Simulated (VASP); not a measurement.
Output of a VASP run:

### OSZICAR
```
       N       E                     dE             d eps       ncg     rms          rms(c)
DAV:   1     0.212496414522E+02    0.21250E+02   -0.60762E+03   580   0.124E+03
DAV:   2    -0.249013568280E+02   -0.46151E+02   -0.45066E+02   732   0.197E+02
DAV:   3    -0.307049528522E+02   -0.58036E+01   -0.57884E+01  1002   0.568E+01
DAV:   4    -0.309169513775E+02   -0.21200E+00   -0.21173E+00   866   0.118E+01
DAV:   5    -0.309200949144E+02   -0.31435E-02   -0.31429E-02   886   0.140E+00    0.277E+00
DAV:   6    -0.290322611383E+02    0.18878E+01   -0.60675E-01   854   0.617E+00    0.220E+00
DAV:   7    -0.289399188549E+02    0.92342E-01   -0.30250E-01   616   0.593E+00    0.494E-01
DAV:   8    -0.298387515077E+02   -0.89883E+00   -0.46367E-01   716   0.522E+00    0.598E-01
DAV:   9    -0.295048335267E+02    0.33392E+00   -0.35813E-02   648   0.228E+00    0.454E-01
DAV:  10    -0.288148126685E+02    0.69002E+00   -0.19257E-01   646   0.451E+00    0.212E-01
DAV:  11    -0.289060802452E+02   -0.91268E-01   -0.20329E-02   632   0.239E+00    0.256E-01
DAV:  12    -0.288290118774E+02    0.77068E-01   -0.43926E-03   690   0.104E+00    0.263E-01
DAV:  13    -0.291323657091E+02   -0.30335E+00   -0.10552E-01   580   0.476E+00    0.245E-01
DAV:  14    -0.291534048830E+02   -0.21039E-01   -0.78871E-03   598   0.119E+00    0.191E-01
DAV:  15    -0.291572461552E+02   -0.38413E-02   -0.45137E-03   584   0.882E-01    0.194E-01
DAV:  16    -0.291575342220E+02   -0.28807E-03   -0.31555E-04   688   0.253E-01    0.216E-01
DAV:  17    -0.291568772464E+02    0.65698E-03   -0.13239E-04   588   0.163E-01    0.188E-01
DAV:  18    -0.291568085770E+02    0.68669E-04   -0.21489E-04   588   0.153E-01    0.129E-01
DAV:  19    -0.291576476435E+02   -0.83907E-03   -0.10497E-03   582   0.392E-01    0.509E-02
DAV:  20    -0.291576338007E+02    0.13843E-04   -0.69898E-05   600   0.115E-01    0.344E-02
DAV:  21    -0.291576046625E+02    0.29138E-04   -0.55886E-06   768   0.237E-02    0.322E-02
DAV:  22    -0.291575593541E+02    0.45308E-04   -0.14795E-05   596   0.404E-02    0.225E-02
DAV:  23    -0.291575098279E+02    0.49526E-04   -0.12352E-05   584   0.481E-02    0.229E-02
DAV:  24    -0.291574773250E+02    0.32503E-04   -0.14230E-05   586   0.458E-02    0.159E-02
DAV:  25    -0.291574775886E+02   -0.26358E-06   -0.81612E-06   588   0.304E-02    0.610E-03
DAV:  26    -0.291574775732E+02    0.15340E-07   -0.30262E-06   592   0.251E-02    0.165E-03
DAV:  27    -0.291574826667E+02   -0.50935E-05   -0.54129E-07   592   0.108E-02    0.102E-03
DAV:  28    -0.291574858060E+02   -0.31393E-05   -0.11501E-07   602   0.593E-03    0.724E-04
DAV:  29    -0.291574863064E+02   -0.50046E-06   -0.55033E-08   578   0.324E-03    0.359E-04
DAV:  30    -0.291574864589E+02   -0.15248E-06   -0.17486E-08   364   0.220E-03    0.275E-04
DAV:  31    -0.291574861890E+02    0.26987E-06   -0.66204E-09   296   0.130E-03    0.123E-04
DAV:  32    -0.291574863054E+02   -0.11641E-06   -0.90217E-10   296   0.445E-04    0.101E-04
DAV:  33    -0.291574863357E+02   -0.30237E-07   -0.36846E-10   296   0.225E-04
   1 F= -.29157486E+02 E0= -.29157486E+02  d E =-.921413E-26
```

File OUTCAR:
```
------------------------ aborting loop because EDIFF is reached ----------------------------------------
  FORCE on cell =-STRESS in cart. coord.  units (eV):
  Direction    XX          YY          ZZ          XY          YZ          ZX
  --------------------------------------------------------------------------------------
  Total        0.7988548      0.7988548      0.7988548      0.0000000      0.0000000      0.0000000
  in kB       25.6928891     25.6928891     25.6928891      0.0000000      0.0000000      0.0000000
  external PRESSURE =      25.6928891 kB  Pullay stress =       0.0000000 kB
  volume of cell :       49.82
      direct lattice vectors                 reciprocal lattice vectors
     0.000000000  2.920418996  2.920418996    -0.171208310  0.171208310  0.171208310
     2.920418996  0.000000000  2.920418996     0.171208310 -0.171208310  0.171208310
     2.920418996  2.920418996  0.000000000     0.171208310  0.171208310 -0.171208310
 POSITION                                       TOTAL-FORCE (eV/Angst)
 -----------------------------------------------------------------------------------
      1.46021      1.46021      1.46021         0.000000      0.000000     -0.000000
      4.38063      4.38063      4.38063        -0.000000     -0.000000      0.000000
      0.00000      0.00000      0.00000         0.000000     -0.000000     -0.000000
 -----------------------------------------------------------------------------------
    total drift:                                0.000000     -0.000000      0.000000
  FREE ENERGIE OF THE ION-ELECTRON SYSTEM (eV)
  ---------------------------------------------------
  free  energy   TOTEN  =       -29.1574863357 eV

  energy  without entropy=      -29.1574863357  energy(sigma->0) =      -29.15748634
```
(Selected blocks of OUTCAR.)

POSCAR:
```
Li2Se
1
    0.0000000000     2.9204189960     2.9204189960
    2.9204189960     0.0000000000     2.9204189960
    2.9204189960     2.9204189960     0.0000000000
Li Se
2 1
Direct
  0.2500000000   0.2500000000   0.2500000000
  0.7500000000   0.7500000000   0.7500000000
  1.0000000000   1.0000000000   1.0000000000
```

**Question.** Reconstruct the remaining input files.

**Answer.** One answer among several that fit: the input of the run itself, SCAN meta-GGA, plane waves, VASP's PBE PAW potentials (set 64).

KPOINTS:
```
Automatic mesh
0
Gamma
8 8 8
0 0 0
```

### INCAR
```
SYSTEM = Li2Se
PREC = Accurate
ENCUT = 520
EDIFF = 1E-7
NELM = 100
ALGO = Normal
LREAL = .FALSE.
LASPH = .TRUE.
ISMEAR = 0
SIGMA = 0.05
METAGGA = SCAN
LMIXTAU = .TRUE.
LMAXMIX = 4
LWAVE = .FALSE.
LCHARG = .FALSE.
ISIF = 2
```

POTCAR, in this order: Li_sv Se (PBE.64 set). Program: vasp_std.

The compound is Li2Se in the antifluorite structure. This cell is one point of a volume scan, at 0.94 of the reference volume.
